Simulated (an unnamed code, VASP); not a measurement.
## ZrSeS in VASP and in the unnamed code

```xyz
3
Lattice="3.6034 0.0000 0.0000 -1.8017 3.1206 0.0000 0.0000 0.0000 32.0000" Properties=species:S:1:pos:R:3 pbc="T T T"
Zr    0.0000    0.0000   16.0829
S     0.0000    2.0804   17.5898
Se    0.0000    2.0804   14.3273
```

The cell was built by a generator and needn't be a form met in nature.

Alike in both runs: functional PBE; dispersion D3(BJ); k mesh 9 × 9 × 1; occupations gaussian, width 0.02 eV; no spin polarisation.

The unnamed code relaxed the structure, and its values are those at the end. VASP's run is a single point on that final structure, the one shown.

|  | VASP | unnamed code |
| --- | --- | --- |
| version | VASP 6.6.1 | unnamed code |
| potentials or method | VASP PAW PBE potentials, release 64 (Zr_sv, S, Se) | scalar-relativistic, plane waves, PAW |
| plane-wave cutoff (eV) | 520 | 420 |
| valence electrons in the cell | 24 | 34 |

|  | VASP | unnamed code | unnamed code less VASP |
| --- | --- | --- | --- |
| gap on the k mesh at the Fermi level (eV) | 0.92 | 0.92 | +0.001 |
| least direct gap on the mesh (eV) | 1.21 | 1.21 | 0.000 |
| rms of the force components (eV/Å) | 0.005 | 0.001 | -0.0042 |

The two sets of potentials don't hold the same shells in valence.

A hybrid or GW would open this gap; PBE tends to underestimate it.
